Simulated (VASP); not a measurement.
These are PBE GGA, VASP's PBE PAW potentials (set 64) (plane waves; VASP 6.6.1) values and carry that method's errors.

The input files of a VASP run:

INCAR:
```
! general
SYSTEM =Ag2O
PREC   =Accurate
ENCUT  =620   ! plane-wave cut-off (eV)
LREAL  =.FALSE.   ! projection in real space or not
LASPH  =.TRUE.   ! aspherical one-centre terms

! electronic loop
EDIFF  =1E-6   ! SCF stop (eV)
NELM   =100   ! most electronic steps
ALGO   =Normal   ! blocked Davidson
LMAXMIX=4

! smearing
ISMEAR =0   ! Gaussian
SIGMA  =0.05

! functional
GGA    =PE   ! PBE

! ions
IBRION =2   ! conjugate gradients
NSW    =40
ISIF   =3   ! ions, shape and volume
EDIFFG =-0.02
PSTRESS=450

! output
LWAVE  =.FALSE.
LCHARG =.FALSE.
```

POSCAR:
```
Ag2O
1
    4.3573415341    -0.0000000000     0.0000000000
    0.0000000000     4.3573415341     0.0000000000
    0.0000000000     0.0000000000     4.3573415341
Ag O
4 2
Direct
  0.7500000000   0.2500000000   0.7500000000
  0.2500000000   0.7500000000   0.7500000000
  0.7500000000   0.7500000000   0.2500000000
  0.2500000000   0.2500000000   0.2500000000
  1.0000000000   0.0000000000   1.0000000000
  0.5000000000   0.5000000000   0.5000000000
```

File KPOINTS:
```
Regular mesh
0
Gamma
 5 5 5
```

POTCAR, in this order: Ag O (PBE.64 set). Program: vasp_std.

What VASP printed:

**OSZICAR**
```
       N       E                     dE             d eps       ncg     rms          rms(c)
DAV:   1     0.459604234654E+03    0.45960E+03   -0.33285E+04   660   0.196E+03
DAV:   2     0.210116486249E+01   -0.45750E+03   -0.44515E+03   723   0.426E+02
DAV:   3    -0.227629537006E+02   -0.24864E+02   -0.24690E+02   739   0.100E+02
DAV:   4    -0.230065256302E+02   -0.24357E+00   -0.24341E+00   717   0.107E+01
DAV:   5    -0.230081962524E+02   -0.16706E-02   -0.16701E-02   764   0.869E-01    0.383E+01
DAV:   6    -0.185379380614E+02    0.44703E+01   -0.22476E+01   775   0.396E+01    0.206E+01
DAV:   7    -0.185120546270E+02    0.25883E-01   -0.20249E+00   670   0.117E+01    0.135E+01
DAV:   8    -0.185566507937E+02   -0.44596E-01   -0.82065E-01   710   0.505E+00    0.331E+00
DAV:   9    -0.184790314698E+02    0.77619E-01   -0.23351E-01   809   0.349E+00    0.905E-01
DAV:  10    -0.184791836115E+02   -0.15214E-03   -0.47664E-02   699   0.127E+00    0.357E-01
DAV:  11    -0.184789891948E+02    0.19442E-03   -0.87946E-04   706   0.212E-01    0.775E-02
DAV:  12    -0.184789619075E+02    0.27287E-04   -0.21839E-04   711   0.927E-02    0.668E-02
DAV:  13    -0.184789649874E+02   -0.30799E-05   -0.12003E-05   720   0.243E-02    0.369E-03
DAV:  14    -0.184789653689E+02   -0.38144E-06   -0.20839E-06   542   0.126E-02
   1 F= 0.47573219E+01 E0= 0.47573219E+01  d E =0.475732E+01
```

**OUTCAR**
```
------------------------ aborting loop because EDIFF is reached ----------------------------------------
  FORCE on cell =-STRESS in cart. coord.  units (eV):
  Direction    XX          YY          ZZ          XY          YZ          ZX
  --------------------------------------------------------------------------------------
  Total       23.1550648     23.1550648     23.1550648     -0.0000000      0.0000000      0.0000000
  in kB      448.4270244    448.4270244    448.4270244     -0.0000000      0.0000000      0.0000000
  external PRESSURE =      -1.5729756 kB  Pullay stress =     450.0000000 kB
  volume of cell :       82.73
      direct lattice vectors                 reciprocal lattice vectors
     4.357341534  0.000000000  0.000000000     0.229497732  0.000000000  0.000000000
     0.000000000  4.357341534  0.000000000     0.000000000  0.229497732  0.000000000
     0.000000000  0.000000000  4.357341534     0.000000000  0.000000000  0.229497732
  FREE ENERGIE OF THE ION-ELECTRON SYSTEM (eV)
  ---------------------------------------------------
  free  energy   TOTEN  =       -18.4789653689 eV

  energy  without entropy=      -18.4789653689  energy(sigma->0) =      -18.47896537
  enthalpy is  TOTEN    =         4.7573218943 eV   P V=       23.2362872632

 reached required accuracy - stopping structural energy minimisation
```
(Selected blocks of OUTCAR.)

**OUTCAR**
```
 val. band max:        8.2190162703   @ k =   0.0000   0.0000   0.0000

 cond. band min:       8.7953897225   @ k =   0.0000   0.0000   0.0000


 Fermi energy:         8.5155397437

 k-point     1 :       0.0000    0.0000    0.0000
  band No.  band energies     occupation
      1     -13.2747      2.00000
      2     -11.9285      2.00000
      3      -1.3880      2.00000
      4      -1.3880      2.00000
      5      -1.3880      2.00000
      6       1.5149      2.00000
      7       2.1281      2.00000
      8       2.1281      2.00000
      9       2.4382      2.00000
     10       2.4382      2.00000
     11       2.4382      2.00000
     12       2.7050      2.00000
     13       2.7050      2.00000
     14       2.7050      2.00000
     15       3.8887      2.00000
     16       3.8887      2.00000
     17       4.1551      2.00000
     18       4.1551      2.00000
     19       4.1551      2.00000
     20       4.4574      2.00000
     21       4.4574      2.00000
     22       4.4574      2.00000
     23       4.7748      2.00000
     24       4.7748      2.00000
     25       4.7748      2.00000
     26       8.2190      2.00000
     27       8.2190      2.00000
     28       8.2190      2.00000
     29       8.7954      0.00000
     30       9.1272      0.00000
     31       9.1272      0.00000
     32      16.6750      0.00000
     33      16.6750      0.00000

 k-point     2 :       0.2000    0.0000    0.0000
  band No.  band energies     occupation
      1     -13.1594      2.00000
      2     -12.0736      2.00000
      3      -1.2060      2.00000
      4      -1.2060      2.00000
      5      -1.1138      2.00000
      6       1.5766      2.00000
      7       1.5948      2.00000
      8       1.5948      2.00000
      9       1.8132      2.00000
     10       2.2802      2.00000
     11       2.5122      2.00000
     12       2.8234      2.00000
     13       3.1342      2.00000
     14       3.1342      2.00000
     15       3.9444      2.00000
...
```

The compound is Ag2O in the cuprite structure. It was relaxed first under an external pressure of 45 GPa.
